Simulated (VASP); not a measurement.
OSZICAR of a VASP run on KBr (rock salt):

OSZICAR:
```
       N       E                     dE             d eps       ncg     rms          rms(c)
DAV:   1     0.879425808297E+02    0.87943E+02   -0.61364E+03  1104   0.954E+02
DAV:   2    -0.918905233612E+00   -0.88861E+02   -0.83597E+02  1388   0.239E+02
DAV:   3    -0.616858393856E+01   -0.52497E+01   -0.52262E+01  1436   0.548E+01
DAV:   4    -0.638745936811E+01   -0.21888E+00   -0.21872E+00  1900   0.946E+00
DAV:   5    -0.638908450759E+01   -0.16251E-02   -0.16251E-02  1428   0.875E-01    0.311E+00
DAV:   6    -0.621574148994E+01    0.17334E+00   -0.28490E-01  1356   0.278E+00    0.227E+00
DAV:   7    -0.620407827032E+01    0.11663E-01   -0.13743E-01  1384   0.214E+00    0.105E+00
DAV:   8    -0.621342099418E+01   -0.93427E-02   -0.15369E-02  1504   0.102E+00    0.127E-01
DAV:   9    -0.621404164412E+01   -0.62065E-03   -0.69596E-04  1460   0.175E-01    0.819E-02
DAV:  10    -0.621450733261E+01   -0.46569E-03   -0.54956E-04  1280   0.164E-01    0.171E-02
DAV:  11    -0.621451238967E+01   -0.50571E-05   -0.16267E-05  1576   0.253E-02    0.416E-03
DAV:  12    -0.621451607521E+01   -0.36855E-05   -0.44941E-06  1320   0.169E-02    0.467E-03
DAV:  13    -0.621451604425E+01    0.30964E-07   -0.27317E-07  1068   0.359E-03
   1 F= -.62145160E+01 E0= -.62145160E+01  d E =-.218075E-11
```

**Question.** Which electronic solver shows in the log?

**Answer.** It is blocked Davidson (ALGO = Normal, or the opening steps of other solvers). The INCAR had ALGO = Normal.

**Question.** Can the final energy be trusted as converged?

**Answer.** Self-consistency was reached. It stopped with EDIFF = 1E-6, NELM = 100 (PBE GGA, plane waves, VASP's PBE PAW potentials (set 64)).

The compound is KBr in the rock salt structure. The cell was not relaxed at this level, atoms are displaced from their ideal sites.
